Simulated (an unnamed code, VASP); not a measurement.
# Si2MoP4 (MoSi2P4 monolayer): VASP beside the unnamed code, part 2 of 2

Aim: how closely do two programs agree when they are given the same cell, functional and k mesh? Of the first pair: The structure shown is the start of the unnamed-code relaxation below; VASP solves that cell, so the two are compared at the walk's first step.

VASP 6.6.1 and the unnamed code.

So far: Set-up; the unnamed code: relaxation, PBE; VASP: single point, PBE, start cell, pair 1.

## 3. VASP: single point, PBE, start cell, pair 1 (continued)

Level of this step: PBE; plane waves and PAW (P, Si, Mo_sv) (VASP).

Numbers of over 12 decimals in the logs are rounded to 6 here.

Parts of OUTCAR (step 3):

```text
ion  position               nearest neighbor table
   1  0.000  0.000  0.198-   5 2.11   5 2.11   5 2.11
   2  0.333  0.667  0.267-   5 2.11   7 2.44   7 2.44   7 2.44   3 2.75
   3  0.333  0.667  0.335-   6 2.11   7 2.44   7 2.44   7 2.44   2 2.75
   4  0.000  0.000  0.403-   6 2.11   6 2.11   6 2.11
   5  0.333  0.667  0.214-   1 2.11   2 2.11   1 2.11   1 2.11
   6  0.333  0.667  0.387-   4 2.11   3 2.11   4 2.11   4 2.11
   7  0.000  0.000  0.301-   3 2.44   2 2.44   3 2.44   3 2.44   2 2.44   2 2.44

  LATTYP: Found a hexagonal cell.
 ALAT       =     3.4800000000
 C/A-ratio  =    11.5883465517

 Subroutine GETGRP returns: Found 12 space group operations
 (whereof  6 operations were pure point group operations)

The static configuration has the point symmetry C_3v.
 The point group associated with its full space group is D_3h.

 Found     12 irreducible k-points:

   k-points           NKPTS =     12   k-points in BZ     NKDIM =     12   number of bands    NBANDS=     28

   dimension x,y,z NGX =    24 NGY =   24 NGZ =  270
   dimension x,y,z NGXF=    48 NGYF=   48 NGZF=  540

   ENCUT  =  400.0 eV  29.40 Ry    5.42 a.u.   5.67  5.67 65.76*2*pi/ulx,y,z

   NELECT =      42.0000    total number of electrons

 k-points in reciprocal lattice and weights: Automatic mesh
   0.00000000  0.00000000  0.00000000       0.012
   0.11111111  0.00000000  0.00000000       0.074
   0.22222222  0.00000000  0.00000000       0.074
   0.33333333 -0.00000000  0.00000000       0.074
   0.44444444  0.00000000  0.00000000       0.074
   0.11111111  0.11111111  0.00000000       0.074
   0.22222222  0.11111111  0.00000000       0.148
   0.33333333  0.11111111  0.00000000       0.148
   0.44444444  0.11111111  0.00000000       0.074
   0.22222222  0.22222222  0.00000000       0.074
   0.33333333  0.22222222  0.00000000       0.148
   0.33333333  0.33333333  0.00000000       0.025

 dipolmoment           0.000000      0.000000     -0.000003 electrons x Angstroem

 average (electrostatic) potential at core
       1 -90.1291       2 -89.5940       3 -89.5940       4 -90.1291       5 -91.6034
       6 -91.6034       7 -82.8166

 E-fermi :  -1.4114

 k-point     1 :       0.0000    0.0000    0.0000
  band No.  band energies     occupation
    ...
     17      -4.0887      2.00000
     18      -2.8530      2.00000
     19      -2.8530      2.00000
     20      -2.0445      1.99999
     21      -1.5412      1.86131
     22       0.3226      0.00000
     23       0.3226      0.00000
     24       0.5020      0.00000
     25       0.5020      0.00000
     26       0.9383      0.00000
    ...

 k-point     2 :       0.1111    0.0000    0.0000
  band No.  band energies     occupation
    ...
     17      -4.0422      2.00000
     18      -3.0598      2.00000
     19      -3.0456      2.00000
     20      -2.0022      1.99999
     21      -1.6011      1.95599
     22       0.1832      0.00000
     23       0.2952      0.00000
     24       0.7968      0.00000
     25       0.8786      0.00000
     26       1.5871      0.00000
    ...

 k-point     3 :       0.2222    0.0000    0.0000
  band No.  band energies     occupation
    ...
     17      -3.6860      2.00000
     18      -3.4593      2.00000
     19      -3.4405      2.00000
     20      -2.3872      2.00000
     21      -2.1306      2.00000
     22      -0.3006      0.00000
     23      -0.2064      0.00000
     24       0.9144      0.00000
     25       1.2622      0.00000
     26       1.6310      0.00000
    ...

  Total        8.4973039      8.4973016     18.9860598      0.0000000     -0.0000000     -0.0000000
  in kB       32.1885900     32.1885814     71.9209885      0.0000000     -0.0000000     -0.0000000
  external PRESSURE =      45.4327200 kB  Pullay stress =       0.0000000 kB

  energy-cutoff  :      400.00
  volume of cell :      422.95
      direct lattice vectors                 reciprocal lattice vectors
     3.480000000  0.000000000  0.000000000     0.287356322  0.165905272  0.000000000
    -1.740000000  3.013768000  0.000000000     0.000000000  0.331810544  0.000000000
     0.000000000  0.000000000 40.327446000     0.000000000  0.000000000  0.024797008

 POSITION                                       TOTAL-FORCE (eV/Angst)
 -----------------------------------------------------------------------------------
      0.00000      0.00000      8.00000         0.000000      0.000000     -3.622399
     -0.00000      2.00918     10.75444        -0.000000     -0.000000      1.743704
     -0.00000      2.00918     13.50928        -0.000000     -0.000000     -1.743704
      0.00000      0.00000     16.26372         0.000000      0.000000      3.622399
     -0.00000      2.00918      8.64444         0.000000     -0.000000      0.862209
     -0.00000      2.00918     15.61928         0.000000     -0.000000     -0.862209
      0.00000      0.00000     12.13186        -0.000000     -0.000000     -0.000000
 -----------------------------------------------------------------------------------
    total drift:                                0.000000     -0.000010     -0.000107

  FREE ENERGIE OF THE ION-ELECTRON SYSTEM (eV)
  ---------------------------------------------------
  free  energy   TOTEN  =       -43.6163085065 eV

  energy  without entropy=      -43.6138452169  energy(sigma->0) =      -43.61507686

 vacuum level on the upper side and lower side of the slab         3.647         3.647

 total charge
# of ion       s       p       d       tot
------------------------------------------
    1        1.018   1.676   0.000   2.694
    2        1.031   1.552   0.000   2.583
    3        1.031   1.552   0.000   2.583
    4        1.018   1.676   0.000   2.694
    5        0.744   1.026   0.000   1.771
    6        0.744   1.026   0.000   1.771
    7        2.290   6.195   4.042  12.527
--------------------------------------------------
tot          7.877  14.702   4.042  26.621

[... 3 further parts left out ...]
```

## 4. Comparison

Known differences besides the potentials themselves: the unnamed code cuts the interaction across the vacuum, VASP repeats the sheet with a dipole correction (LDIPOL); the cutoff is 420 eV in the unnamed code and 400 eV in VASP. Total energies have different zeros and are not compared.

Forces (eV/Å; atoms numbered as in POSCAR):

```
atom       unnamed x, y, z          VASP x, y, z
  P1  0.000, 0.000, -3.626  0.000, 0.000, -3.622
  P2   0.000, 0.000, 1.765   0.000, 0.000, 1.744
  P3  0.000, 0.000, -1.765  0.000, 0.000, -1.744
  P4   0.000, 0.000, 3.626   0.000, 0.000, 3.622
 Si5   0.000, 0.000, 0.849   0.000, 0.000, 0.862
 Si6  0.000, 0.000, -0.849  0.000, 0.000, -0.862
 Mo7   0.000, 0.000, 0.000   0.000, 0.000, 0.000
```

The forces differ by 7.8 meV/Å r.m.s., which is 0.6 % of the r.m.s. force of 1.269 eV/Å (both taken over all components). Where the cell holds vacuum, a pressure given here is an average over it and none of the material.

## 5. The unnamed code: relaxation, PBE

This run makes the geometry at which the two programs are then compared.

The structure compared here is the end of the unnamed-code relaxation.

This is the run of step 2 again, met here at its other cell.

## 6. VASP: single point, PBE, relaxed cell, pair 2

The same cell, functional, mesh and smearing now go to VASP, with its own data sets.

Input file INCAR:

```
SYSTEM = Si2MoP4
PREC = Accurate
ENCUT = 400
EDIFF = 1E-06
NELM = 120
ISMEAR = -1
SIGMA = 0.05
LREAL = .FALSE.
ALGO = Normal
GGA = PE
NBANDS = 28
LASPH = .TRUE.
LORBIT = 11
LWAVE = .FALSE.
LCHARG = .FALSE.
ISIF = 2
LDIPOL = .TRUE.
IDIPOL = 3
DIPOL = 0.5 0.5 0.301
LVHAR = .TRUE.
GGA_COMPAT = .FALSE.
EFERMI = MIDGAP
NELMDL = -8
KPAR = 2
```

Input file POSCAR:

```
Si2MoP4
1.0
    3.4573756436      0.0000000000      0.0000000000
   -1.7286878218      2.9941751377      0.0000000000
    0.0000000000      0.0000000000     40.3274456848
P Si Mo
4 2 1
Direct
    0.0000000000      0.0000000000      0.1836281523
    0.3333333333      0.6666666667      0.2653580661
    0.3333333333      0.6666666667      0.3363096673
    0.0000000000      0.0000000000      0.4180395811
    0.3333333333      0.6666666667      0.2093128009
    0.3333333333      0.6666666667      0.3923549326
    0.0000000000      0.0000000000      0.3008338667
```

Input file KPOINTS:

```
Automatic mesh
0
Gamma
9 9 1
0 0 0
```

The projector-augmented-wave data sets are P, Si and Mo_sv (PBE family, release 64).

Command:

```bash
mpirun -np 2 vasp_std
```

Output:

```text
[... set-up lines as in an earlier step ...]
 entering main loop
       N       E                     dE             d eps       ncg     rms          rms(c)
DAV:   1     0.218808294391E+03    0.21881E+03   -0.16498E+04   864   0.924E+02
DAV:   2    -0.267365909801E+02   -0.24554E+03   -0.24089E+03   924   0.211E+02
DAV:   3    -0.466432959678E+02   -0.19907E+02   -0.19691E+02   788   0.572E+01
DAV:   4    -0.473230328090E+02   -0.67974E+00   -0.67470E+00  1072   0.108E+01
[...]
DAV:  25    -0.455442967337E+02   -0.47172E-05   -0.10728E-07   524   0.870E-04    0.820E-04
DAV:  26    -0.455442980602E+02   -0.13265E-05   -0.22119E-08   456   0.506E-04    0.456E-04
DAV:  27    -0.455442988967E+02   -0.83643E-06   -0.17071E-08   460   0.335E-04
   1 F= -.45544299E+02 E0= -.45544296E+02  d E =-.623885E-05
```

Parts of OUTCAR (step 6):

```text
  Total       -0.1514567     -0.1514567     -0.2312530      0.0000000      0.0000000      0.0000000
  in kB       -0.5812655     -0.5812655     -0.8875106      0.0000000      0.0000000      0.0000000
  external PRESSURE =      -0.6833472 kB  Pullay stress =       0.0000000 kB

 POSITION                                       TOTAL-FORCE (eV/Angst)
 -----------------------------------------------------------------------------------
      0.00000      0.00000      7.40525        -0.000000     -0.000000      0.025792
     -0.00000      1.99612     10.70121        -0.000000      0.000000     -0.017229
     -0.00000      1.99612     13.56251        -0.000000      0.000000      0.017229
      0.00000      0.00000     16.85847        -0.000000     -0.000000     -0.025792
     -0.00000      1.99612      8.44105         0.000000      0.000000     -0.012112
     -0.00000      1.99612     15.82267         0.000000      0.000000      0.012112
      0.00000      0.00000     12.13186         0.000000     -0.000000      0.000000
 -----------------------------------------------------------------------------------
    total drift:                               -0.000000      0.000000     -0.000072

  FREE ENERGIE OF THE ION-ELECTRON SYSTEM (eV)
  ---------------------------------------------------
  free  energy   TOTEN  =       -45.5442988967 eV

  energy  without entropy=      -45.5442926578  energy(sigma->0) =      -45.54429578

[... 1 part as in an earlier step ...]

[... 2 further parts left out ...]
[key lines of the parts left out:]
E-fermi :  -1.2486
```

## 7. Comparison

Both answers:

```
              quantity  unnamed  VASP  difference
gap on the k mesh (eV)   0.906  0.908      -0.002
```

The largest component of a force difference here is 29 meV/Å. A gap on the mesh is an upper bound, since the band edges may lie between its points. Where the cell holds vacuum, a pressure given here is an average over it and none of the material.

## 8. Outcome

| Property | Result |
| --- | --- |
| r.m.s. force difference (single point, PBE, start cell, pair 1) | 0.61 % of the r.m.s. force |
| difference in gap on the k mesh (single point, PBE, relaxed cell, pair 2) | -0.0018 eV |
| r.m.s. force difference (single point, PBE, relaxed cell, pair 2) | 12 meV/Å |

In words: The r.m.s. force difference is 12 meV/Å (single point, PBE, relaxed cell, pair 2), at about the 12 meV/Å picked in this series as the mark of a large difference. How closely two codes agree says nothing of how well the functional describes the real material.

[Lines on the potential files, build, host, timing and source positions are cut from VASP's logs without a mark.]

[Logs are printed without paths, hosts, clocks, repeated set-up lines and the standing remarks that a program may print on its own settings, such as how far it seeks lower states.]

[Hosts, paths, dates, database ids (printed as entryN), source tags and the programs' standing remarks are cut or masked in the printed files.]

[VASP runs that did not converge can be left out without a line of their own.]
